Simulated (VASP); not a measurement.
Runs of VASP 6.6.1 on ThN2. Symmetry: Fm-3m, No. 225, cubic system. Conventional cell: a = 5.619 Å, b = 5.619 Å, c = 5.619 Å, α = 90.00°, β = 90.00°, γ = 90.00°. Th (site symmetry m-3m) has 8 N at 2.43 Å as nearest neighbours. Around N (site symmetry -43m) lie 4 Th at 2.43 Å. The cell comes from a database or a generator and needn't be the stable form of this composition.

| cell | k mesh | gap on the mesh (eV) | pressure (GPa) |
| --- | --- | --- | --- |
| Fm-3m, 14.79 Å³/atom | 10 × 10 × 10 | none | 0.2 |
| Fm-3m, 23.04 Å³/atom | 6 × 6 × 6 | none | -30.0 |
| Fm-3m, 14.77 Å³/atom | 10 × 10 × 10 | none | (a) |
| Fm-3m, 15.29 Å³/atom | 6 × 6 × 6 | none | -5.0 |

Alike in all rows: task single point; level PBEsol; potentials or basis VASP PAW PBE potentials, release 64 (Th, N); no spin polarisation; cutoff (eV) 520; smearing gaussian 0.05 eV.

Estimate the missing entries.

(a) 0.4.

Caveats: the PAW data sets were made with another functional, which shifts forces and pressure a little; spin-orbit coupling is left out, which moves the levels of the heavy elements; the pressure on the cell as given is tens of GPa (some runs).

A k mesh can miss the band edges, and the runs leave out spin-orbit coupling on Th.

A gap of «none» marks a metal or a gap under the smearing width.

Time and hardware: 4 timed runs behind this (PBEsol single point; inputs of 3 atoms) took 19 to 98 s of wall time each, on one MPI rank of Intel Xeon Platinum 8488C (Sapphire Rapids). Launch command: `mpirun -np 1 vasp_std > vasp.out`. The hosts were shared with other jobs.
